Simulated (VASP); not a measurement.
Input:

```xyz
20
Lattice="2.9134 0.0000 0.0000 0.0000 4.1201 0.0000 0.0000 0.0000 29.4950" Properties=species:S:1:pos:R:3 pbc="T T T"
V      0.0000     0.0000     8.4005
V      1.4567     2.0601     9.5469
V      0.0000     0.0000    11.1176
V      1.4567     2.0601    12.5423
V      0.0000     0.0000    14.0245
V      1.4567     2.0601    15.4704
V      0.0000     0.0000    16.9527
V      1.4567     2.0601    18.3774
V      0.0000     0.0000    19.9480
V      1.4567     2.0601    21.0945
N      1.4567     0.0000     9.6024
N      0.0000     2.0601     8.1559
N      1.4567     0.0000    12.5372
N      0.0000     2.0601    11.0994
N      1.4567     0.0000    15.4643
N      0.0000     2.0601    14.0307
N      1.4567     0.0000    18.3955
N      0.0000     2.0601    16.9578
N      1.4567     0.0000    21.3390
N      0.0000     2.0601    19.8925
```

All values below come from PBE GGA, VASP's PBE PAW potentials (set 64) (plane waves; VASP). Settings: PREC = Normal, LREAL = Auto, EDIFF = 1E-5, 450 eV cut-off, 9×7×1 Γ-centred mesh, first-order Methfessel-Paxton smearing of 0.10 eV, potentials V_sv N.

Question: The ions are relaxed. What does this cell relax into?

Answer: 
```xyz
20
Lattice="2.9134 0.0000 0.0000 0.0000 4.1201 0.0000 0.0000 0.0000 29.4950" Properties=species:S:1:pos:R:3 pbc="T T T"
V      0.0000     0.0000     8.3983
V      1.4567     2.0601     9.4308
V      0.0000     0.0000    11.1878
V      1.4567     2.0601    12.4194
V      0.0000     0.0000    14.1742
V      1.4567     2.0601    15.3208
V      0.0000     0.0000    17.0755
V      1.4567     2.0601    18.3072
V      0.0000     0.0000    20.0642
V      1.4567     2.0601    21.0967
N      1.4567     0.0000     9.6407
N      0.0000     2.0601     8.0963
N      1.4567     0.0000    12.5999
N      0.0000     2.0601    11.0004
N      1.4567     0.0000    15.5624
N      0.0000     2.0601    13.9326
N      1.4567     0.0000    18.4946
N      0.0000     2.0601    16.8951
N      1.4567     0.0000    21.3987
N      0.0000     2.0601    19.8543
```

Question: How much energy does the relaxation gain?

Answer: The energy (σ→0) changes by -10.2 meV/atom, in 30 ionic steps.

The cell is a thin slab with vacuum, built from VN (rock salt, which distorts at low temperature): (110) face. The starting layers are already displaced from their places in the bulk crystal, so the energy gain is only what remained from there, not the full relaxation energy of a freshly cut surface. Nor is it a relaxation of the surface alone: the layers pair up right through the middle of the slab, as rock-salt VN is itself unstable to distortion. The relaxation keeps the starting symmetry and the lattice, so the atoms move only along the surface normal and distortions that break the symmetry can't appear. The run is not spin-polarised, so no magnetic state was tried.
